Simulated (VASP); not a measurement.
# SrMoO4: structure and properties in VASP, part 4 of 8

How well does PBEsol reproduce what experiment finds for SrMoO4? The cell is relaxed first, and properties follow on it. The start is a cell from a database of measured crystal structures.

VASP 6.6.1; PBEsol; plane waves and PAW (Sr_sv, Mo_sv, O).

So far, gap on the k-mesh (eV): step 2 (relaxing cell and atoms (PBEsol)) 3.70; step 3 (second relaxation) 3.70.

## Step 5: Bands along the symmetry lines (PBEsol)

The mesh alone shows little of the dispersion and can miss band extrema, so KPOINTS_OPT adds a path through the symmetry points after the self-consistent cycle.

File INCAR:

```
SYSTEM = SrMoO4
PREC = Accurate
ENCUT = 520
EDIFF = 1E-06
NELM = 100
ISMEAR = 0
SIGMA = 0.05
LREAL = .FALSE.
ALGO = Normal
GGA = PS
NBANDS = 76
LASPH = .TRUE.
LORBIT = 11
LWAVE = .FALSE.
LCHARG = .FALSE.
KPAR = 8
```

File POSCAR:

```
SrMoO4
1.0
   -5.3904756606      0.0000000003      0.0000000000
    0.0000000003      5.3904756606      0.0000000000
    2.6952378301     -2.6952378305     -5.9558744460
Sr Mo O
2 2 8
Direct
    0.7500000000      0.2500000000      0.5000000000
    0.0000000000      0.0000000000      0.0000000000
    0.2500000000      0.7500000000      0.5000000000
    0.5000000000      0.5000000000      0.0000000000
    0.0951284501      0.6930333090      0.6645803170
    0.4430333090      0.8194518669      0.1645803170
    0.5694518669      0.9715470080      0.6645803170
    0.7215470080      0.3451284501      0.1645803170
    0.6548715499      0.5569666910      0.8354196830
    0.3069666910      0.4305481331      0.3354196830
    0.1805481331      0.2784529920      0.8354196830
    0.0284529920      0.9048715499      0.3354196830
```

File KPOINTS:

```
Automatic mesh
0
Gamma
6 6 6
0 0 0
```

File KPOINTS_OPT:

```
Line mode
12
Line-mode
Reciprocal
  0.00000000   0.00000000   0.00000000 GAMMA
 -0.50000000   0.50000000   0.00000000 X

 -0.50000000   0.50000000   0.00000000 X
 -0.39760633   0.60239367  -0.10239367 Y

 -0.39760633   0.60239367  -0.10239367 Y
  0.00000000   0.60239367  -0.30119684 S

  0.00000000   0.60239367  -0.30119684 S
  0.00000000   0.00000000   0.00000000 GAMMA

  0.00000000   0.00000000   0.00000000 GAMMA
  0.00000000   0.00000000   0.50000000 Z

  0.00000000   0.00000000   0.50000000 Z
  0.00000000   0.39760633   0.30119684 S1

  0.00000000   0.39760633   0.30119684 S1
  0.00000000   0.50000000   0.00000000 N

  0.00000000   0.50000000   0.00000000 N
 -0.50000000   0.50000000   0.25000000 P

 -0.50000000   0.50000000   0.25000000 P
 -0.39760633   0.39760633   0.50000000 Y1

 -0.39760633   0.39760633   0.50000000 Y1
  0.00000000   0.00000000   0.50000000 Z

 -0.50000000   0.50000000   0.00000000 X
 -0.50000000   0.50000000   0.25000000 P
```

PAW data sets: Sr_sv, Mo_sv and O (PBE family, release 64).

Command:

```
mpirun -np 8 vasp_std
```

Log:

```text
[... set-up lines as in an earlier step ...]
 entering main loop
       N       E                     dE             d eps       ncg     rms          rms(c)
DAV:   1     0.773497006026E+03    0.77350E+03   -0.53438E+04  5480   0.125E+03
DAV:   2    -0.750125794958E+02   -0.84851E+03   -0.81132E+03  6400   0.347E+02
DAV:   3    -0.120650128496E+03   -0.45638E+02   -0.45227E+02  7060   0.787E+01
DAV:   4    -0.121793174789E+03   -0.11430E+01   -0.11370E+01  8128   0.943E+00
DAV:   5    -0.121806965889E+03   -0.13791E-01   -0.13790E-01  6604   0.109E+00    0.921E+01
DAV:   6    -0.103311007060E+03    0.18496E+02   -0.73747E+01  5728   0.430E+01    0.242E+01
DAV:   7    -0.101034058280E+03    0.22769E+01   -0.20281E+01  5684   0.233E+01    0.258E+01
DAV:   8    -0.100093371794E+03    0.94069E+00   -0.22172E+00  6008   0.881E+00    0.213E+00
DAV:   9    -0.100040056405E+03    0.53315E-01   -0.10142E-01  5984   0.186E+00    0.731E-01
DAV:  10    -0.100040011771E+03    0.44634E-04   -0.22848E-02  6476   0.733E-01    0.325E-01
DAV:  11    -0.100040505227E+03   -0.49346E-03   -0.42548E-03  6460   0.259E-01    0.140E-01
DAV:  12    -0.100040672687E+03   -0.16746E-03   -0.24055E-04  6356   0.674E-02    0.318E-02
DAV:  13    -0.100040722581E+03   -0.49894E-04   -0.62366E-05  6388   0.315E-02    0.238E-02
DAV:  14    -0.100040727150E+03   -0.45696E-05   -0.91960E-06  5816   0.152E-02    0.905E-03
DAV:  15    -0.100040727325E+03   -0.17459E-06   -0.65592E-07  4444   0.337E-03
   1 F= -.10004073E+03 E0= -.10004073E+03  d E =-.207380E-35
 Start KPOINTS_OPT (optional k-point list driver)
k-point batch [1-36\132]
       N       E                     dE             ncg
DAV:   1    -0.105104344845E+05   -0.84072E+05     5552
DAV:   2    -0.400297573900E+05   -0.29519E+05     6340
DAV:   3    -0.416233611909E+05   -0.15936E+04     6928
DAV:   4    -0.416599185636E+05   -0.36557E+02     8044
DAV:   5    -0.416603488403E+05   -0.43028E+00     6528
DAV:   6    -0.416603575017E+05   -0.86614E-02     7292
DAV:   7    -0.416603575886E+05   -0.86980E-04     6544
DAV:   8    -0.416603575903E+05   -0.16887E-05     4852
DAV:   9    -0.416603575906E+05   -0.23819E-06     3720
[...]
k-point batch [109-132\132]
       N       E                     dE             ncg
DAV:   1     0.236284931337E+05   -0.60871E+05     3696
DAV:   2     0.398367864136E+04   -0.19645E+05     4232
DAV:   3     0.292876086957E+04   -0.10549E+04     4584
DAV:   4     0.290498763333E+04   -0.23773E+02     5272
DAV:   5     0.290471462757E+04   -0.27301E+00     4400
DAV:   6     0.290471045562E+04   -0.41719E-02     4676
DAV:   7     0.290471039421E+04   -0.61415E-04     4496
DAV:   8     0.290471039211E+04   -0.21002E-05     3096
DAV:   9     0.290471039197E+04   -0.14022E-06     2468
```

It took 3.3 min on 8 MPI ranks of Intel Xeon Platinum 8259CL at 2.50GHz (Skylake/Cascade Lake), shared host; peak memory 6.4 GiB; 27 min of CPU time.

From OUTCAR (step 5):

```text
   k-points           NKPTS =     36   k-points in BZ     NKDIM =     36   number of bands    NBANDS=     76

   NELECT =      96.0000    total number of electrons

 E-fermi :   2.0059

 k-point     1 :       0.0000    0.0000    0.0000
  band No.  band energies     occupation
    ...
     44       0.6811      2.00000
     45       0.8557      2.00000
     46       1.2689      2.00000
     47       1.5760      2.00000
     48       1.5760      2.00000
     49       5.2723      0.00000
     50       5.5939      0.00000
     51       5.9121      0.00000
     52       5.9433      0.00000
     53       7.2685      0.00000
    ...

  Total       -0.0564735     -0.0564735     -0.0360525     -0.0000000     -0.0000000     -0.0000000
  in kB       -0.5228241     -0.5228241     -0.3337692     -0.0000001     -0.0000000     -0.0000000
  external PRESSURE =      -0.4598058 kB  Pullay stress =       0.0000000 kB

 POSITION                                       TOTAL-FORCE (eV/Angst)
 -----------------------------------------------------------------------------------
     -2.69524      0.00000     -2.97794        -0.000000      0.000000      0.000000
      0.00000      0.00000      0.00000        -0.000000     -0.000000      0.000000
      0.00000      2.69524     -2.97794        -0.000000     -0.000000      0.000000
     -2.69524      2.69524      0.00000        -0.000000      0.000000      0.000000
      1.27841      1.94458     -3.95816        -0.007084     -0.004185      0.003131
     -1.94458      3.97365     -0.98022         0.004185     -0.007084      0.003131
     -1.27841      3.44590     -3.95816         0.007084      0.004185      0.003131
     -3.44590      1.41682     -0.98022        -0.004185      0.007084      0.003131
     -1.27841      0.75066     -4.97565         0.007084      0.004185     -0.003131
     -0.75066      1.41682     -1.99772        -0.004185      0.007084     -0.003131
      1.27841     -0.75066     -4.97565        -0.007084     -0.004185     -0.003131
      0.75066      3.97365     -1.99772         0.004185     -0.007084     -0.003131
 -----------------------------------------------------------------------------------
    total drift:                               -0.000000     -0.000000     -0.000000

  FREE ENERGIE OF THE ION-ELECTRON SYSTEM (eV)
  ---------------------------------------------------
  free  energy   TOTEN  =      -100.0407273249 eV

  energy  without entropy=     -100.0407273249  energy(sigma->0) =     -100.04072732

[... 9 parts as in an earlier step ...]

[... 7 further parts left out ...]
```

Spin-orbit coupling is off here; it would split degenerate levels. The cell is typed on its shortest vectors, so the axes of tensors and the coordinates of k-points follow the printed cell and not the standard setting.

This step gave:

```
bands                             : 76
Fermi energy                      : 2.006 eV
pressure                          : -0.04598 GPa
least gap on mesh and path        : 3.696 eV
least direct gap on mesh and path : 3.696 eV
```

The electronic bands at the labelled points (eV, zero at the valence-band top; v1 is the highest filled band, c1 the lowest empty one):

| point | v4 | v3 | v2 | v1 | c1 | c2 | c3 | c4 |
| --- | --- | --- | --- | --- | --- | --- | --- | --- |
| Γ | -0.72 | -0.31 | 0.00 | 0.00 | 3.70 | 4.02 | 4.34 | 4.37 |
| 0.45 of the way | -0.45 | -0.39 | -0.35 | -0.12 | 3.88 | 4.15 | 4.22 | 4.48 |
| X | -0.46 | -0.46 | -0.39 | -0.39 | 3.96 | 3.96 | 4.41 | 4.41 |
| 0.45 of the way | -0.49 | -0.43 | -0.38 | -0.36 | 3.93 | 4.01 | 4.39 | 4.40 |
| Y | -0.50 | -0.42 | -0.32 | -0.31 | 3.91 | 4.08 | 4.35 | 4.37 |
| 0.45 of the way | -0.43 | -0.37 | -0.33 | -0.20 | 3.98 | 4.15 | 4.26 | 4.27 |
| S | -0.52 | -0.40 | -0.24 | -0.12 | 4.08 | 4.09 | 4.21 | 4.26 |
| 0.55 of the way | -0.54 | -0.37 | -0.17 | -0.16 | 3.87 | 4.12 | 4.27 | 4.44 |
| Γ | -0.72 | -0.31 | 0.00 | 0.00 | 3.70 | 4.02 | 4.34 | 4.37 |
| 0.45 of the way | -0.62 | -0.22 | -0.03 | -0.03 | 3.73 | 3.96 | 4.22 | 4.25 |
| Z | -0.38 | -0.38 | -0.08 | -0.08 | 3.85 | 3.85 | 4.07 | 4.07 |
| 0.55 of the way | -0.40 | -0.31 | -0.19 | -0.10 | 3.95 | 4.00 | 4.10 | 4.13 |
| S1 | -0.52 | -0.40 | -0.24 | -0.12 | 4.08 | 4.09 | 4.21 | 4.26 |
| 0.45 of the way | -0.54 | -0.41 | -0.26 | -0.16 | 4.06 | 4.14 | 4.21 | 4.32 |
| N | -0.52 | -0.48 | -0.27 | -0.20 | 4.05 | 4.16 | 4.21 | 4.38 |
| 0.45 of the way | -0.51 | -0.47 | -0.28 | -0.24 | 3.97 | 4.13 | 4.26 | 4.41 |
| P | -0.43 | -0.43 | -0.42 | -0.42 | 3.96 | 3.96 | 4.40 | 4.40 |
| 0.45 of the way | -0.49 | -0.42 | -0.40 | -0.36 | 3.93 | 4.01 | 4.38 | 4.41 |
| Y1 | -0.50 | -0.42 | -0.32 | -0.31 | 3.91 | 4.08 | 4.35 | 4.37 |
| 0.55 of the way | -0.32 | -0.28 | -0.19 | -0.17 | 3.92 | 4.07 | 4.12 | 4.15 |
| Z | -0.38 | -0.38 | -0.08 | -0.08 | 3.85 | 3.85 | 4.07 | 4.07 |
| jump to X | -0.46 | -0.46 | -0.39 | -0.39 | 3.96 | 3.96 | 4.41 | 4.41 |
| 0.55 of the way | -0.45 | -0.45 | -0.40 | -0.40 | 3.96 | 3.96 | 4.41 | 4.41 |
| P | -0.43 | -0.43 | -0.42 | -0.42 | 3.96 | 3.96 | 4.40 | 4.40 |

Of the projections kept (Sr, Mo, O), the largest for each band there; the rest of the weight can lie on other orbitals:

| point | v4 | v3 | v2 | v1 | c1 | c2 | c3 | c4 |
| --- | --- | --- | --- | --- | --- | --- | --- | --- |
| Γ | O 0.89 | O 0.97 | O 0.97 | O 0.97 | Mo 0.77 | Mo 0.75 | Mo 0.65 | Mo 0.68 |
| X | O 0.97 | O 0.97 | O 0.94 | O 0.94 | Mo 0.67 | Mo 0.67 | Mo 0.66 | Mo 0.66 |
| Y | O 0.96 | O 0.95 | O 0.95 | O 0.96 | Mo 0.68 | Mo 0.67 | Mo 0.67 | Mo 0.66 |
| S | O 0.96 | O 0.96 | O 0.94 | O 0.96 | Mo 0.71 | Mo 0.67 | Mo 0.67 | Mo 0.67 |
| Γ | O 0.89 | O 0.97 | O 0.97 | O 0.97 | Mo 0.77 | Mo 0.75 | Mo 0.65 | Mo 0.68 |
| Z | O 0.98 | O 0.98 | O 0.95 | O 0.95 | Mo 0.72 | Mo 0.72 | Mo 0.72 | Mo 0.72 |

The path finds the gap of the mesh within 0.02 eV, so the mesh comes close to both band edges.

## Step 6: Total and projected DOS (PBEsol)

Here the states are counted by energy and projected on the atoms. The mesh is finer than in the run before.

INCAR, as its differences from that of step 5:

```diff
@@ -5,3 +5,3 @@
 NELM = 100
-ISMEAR = 0
+ISMEAR = -5
 SIGMA = 0.05
@@ -16 +16,2 @@
 KPAR = 8
+NEDOS = 2001
```

POSCAR is that of step 5.

File KPOINTS:

```
Automatic mesh
0
Gamma
8 8 8
0 0 0
```

Command:

```
mpirun -np 8 vasp_std
```

Log:

```text
[... set-up lines as in an earlier step ...]
 entering main loop
       N       E                     dE             d eps       ncg     rms          rms(c)
DAV:   1     0.777657025634E+03    0.77766E+03   -0.53461E+04 11872   0.125E+03
DAV:   2    -0.753421941638E+02   -0.85300E+03   -0.81651E+03 14012   0.348E+02
DAV:   3    -0.120549259709E+03   -0.45207E+02   -0.44805E+02 15272   0.782E+01
DAV:   4    -0.121793128764E+03   -0.12439E+01   -0.12378E+01 17780   0.958E+00
DAV:   5    -0.121807029880E+03   -0.13901E-01   -0.13900E-01 14140   0.112E+00    0.921E+01
DAV:   6    -0.103313422136E+03    0.18494E+02   -0.73748E+01 12312   0.430E+01    0.242E+01
DAV:   7    -0.101033873812E+03    0.22795E+01   -0.20258E+01 12248   0.233E+01    0.258E+01
DAV:   8    -0.100093691728E+03    0.94018E+00   -0.22168E+00 13008   0.881E+00    0.213E+00
DAV:   9    -0.100040111076E+03    0.53581E-01   -0.10114E-01 12900   0.186E+00    0.731E-01
DAV:  10    -0.100040089308E+03    0.21768E-04   -0.22858E-02 13956   0.733E-01    0.325E-01
DAV:  11    -0.100040579646E+03   -0.49034E-03   -0.42357E-03 13964   0.259E-01    0.140E-01
DAV:  12    -0.100040746475E+03   -0.16683E-03   -0.24160E-04 13792   0.673E-02    0.319E-02
DAV:  13    -0.100040797429E+03   -0.50954E-04   -0.62727E-05 13668   0.315E-02    0.238E-02
DAV:  14    -0.100040801989E+03   -0.45601E-05   -0.87818E-06 12592   0.148E-02    0.822E-03
DAV:  15    -0.100040802238E+03   -0.24854E-06   -0.67259E-07  9400   0.329E-03
   1 F= -.10004080E+03 E0= -.10004080E+03  d E =0.000000E+00
```

Wall time 2.3 min (8 MPI ranks); peak memory 6.9 GiB; 18 min of CPU time.

Parts of OUTCAR (step 6):

```text
   k-points           NKPTS =     78   k-points in BZ     NKDIM =     78   number of bands    NBANDS=     76

   NELECT =      96.0000    total number of electrons

 E-fermi :   1.5797

 k-point     2 :       0.1250    0.0000   -0.0000
  band No.  band energies     occupation
    ...
     44       0.7435      2.00000
     45       0.8472      2.00000
     46       1.2804      2.00000
     47       1.5288      2.00000
     48       1.5359      2.00000
     49       5.3189      0.00000
     50       5.6108      0.00000
     51       5.8875      0.00000
     52       5.9602      0.00000
     53       7.2626      0.00000
    ...

  Total       -0.0561288     -0.0561288     -0.0358396     -0.0000000     -0.0000000     -0.0000000
  in kB       -0.5196330     -0.5196330     -0.3317981     -0.0000001     -0.0000000     -0.0000000
  external PRESSURE =      -0.4570214 kB  Pullay stress =       0.0000000 kB

 POSITION                                       TOTAL-FORCE (eV/Angst)
 -----------------------------------------------------------------------------------
     -2.69524      0.00000     -2.97794         0.000000      0.000000      0.000000
      0.00000      0.00000      0.00000         0.000000      0.000000      0.000000
      0.00000      2.69524     -2.97794         0.000000      0.000000      0.000000
     -2.69524      2.69524      0.00000         0.000000      0.000000      0.000000
      1.27841      1.94458     -3.95816        -0.007094     -0.004174      0.003141
     -1.94458      3.97365     -0.98022         0.004174     -0.007094      0.003141
     -1.27841      3.44590     -3.95816         0.007094      0.004174      0.003141
     -3.44590      1.41682     -0.98022        -0.004174      0.007094      0.003141
     -1.27841      0.75066     -4.97565         0.007094      0.004174     -0.003141
     -0.75066      1.41682     -1.99772        -0.004174      0.007094     -0.003141
      1.27841     -0.75066     -4.97565        -0.007094     -0.004174     -0.003141
      0.75066      3.97365     -1.99772         0.004174     -0.007094     -0.003141
 -----------------------------------------------------------------------------------
    total drift:                               -0.000000     -0.000000     -0.000000

  FREE ENERGIE OF THE ION-ELECTRON SYSTEM (eV)
  ---------------------------------------------------
  free  energy   TOTEN  =      -100.0408022377 eV

  energy  without entropy=     -100.0408022377  energy(sigma->0) =     -100.04080224

[... 10 parts as in an earlier step ...]

[... 6 further parts left out ...]
```

This step gave:

| Item | Value |
| --- | --- |
| irreducible k-points | 78 |
| free energy (TOTEN) | -100.0408 eV |
| Fermi energy | 1.580 eV |
| pressure | -0.04570 GPa |

The density of states has structure finer than the step of the table below, so its rows give means over 1 eV, whole bins alone (the curve runs from -12.0 to 5.80 eV). Peaks (eV: height): total -3.2: 23.8, -1.6: 19.0, -0.3: 18.8, 4.2: 19.3; O p -3.2: 11.2, -1.6: 11.5, -0.5: 12.1, -0.3: 13.4; Mo d -3.5: 5.92, -3.2: 7.94, 4.2: 11.0, 4.4: 7.26; Mo p -1.6: 0.836, -1.1: 0.365, -0.2: 0.260, 5.6: 0.56; Sr d -1.6: 0.219, 3.9: 0.318, 4.2: 0.318, 5.6: 0.660.

States under -12.0 eV and over 5.8 eV are left out. The density of states by energy, zero at the valence-band top; means over each step; values in states/eV/cell:

| energy (eV) | total | O p | Mo d | Mo p | Sr d | Mo s | O s |
| --- | --- | --- | --- | --- | --- | --- | --- |
| -5 | 0 | 0 | 0 | 0 | 0 | 0 | 0 |
| -4 | 10.9 | 4.74 | 3.46 | 0.0204 | 0.0651 | 0.0188 | 0.0772 |
| -3 | 9.22 | 4.30 | 3.02 | 0.0510 | 0.0571 | 0.0476 | 0.0993 |
| -2 | 8.85 | 5.32 | 0.302 | 0.255 | 0.0924 | 0.531 | 0.0729 |
| -1 | 12.2 | 8.05 | 0.173 | 0.233 | 0.118 | 0.0314 | 0.0390 |
| 0 | 6.79 | 4.84 | 0.0469 | 0.0961 | 0.0289 | 0.0103 | 0.0116 |
| 1 | 0 | 0 | 0 | 0 | 0 | 0 | 0 |
| 2 | 0 | 0 | 0 | 0 | 0 | 0 | 0 |
| 3 | 0 | 0 | 0 | 0 | 0 | 0 | 0 |
| 4 | 7.94 | 1.94 | 4.54 | 0.0119 | 0.130 | 0.00706 | 0.00975 |
| 5 | 0.321 | 0.0589 | 0.146 | 0.0123 | 0.0142 | 1.8e-4 | 0.00497 |

The gap on this mesh is 3.70 eV. In the top eV of the valence band the largest shares in the PAW spheres are O p 70 %. The rest lies in smaller channels or between the spheres.

[end of part 4 of 8]

[Lines on the potential files, build, host, timing and source positions are cut from VASP's logs without a mark.]

[Logs are printed without paths, hosts, clocks, repeated set-up lines and the standing remarks that a program may print on its own settings, such as how far it seeks lower states.]

[Hosts, paths, dates, database ids (printed as entryN), source tags and the programs' standing remarks are cut or masked in the printed files.]

[A measured line is paired with the nearest computed mode of its activity, which favours agreement.]

[In band tables of VASP the shares of atoms and orbitals are scaled to a sum of 1 inside the atoms' spheres.]
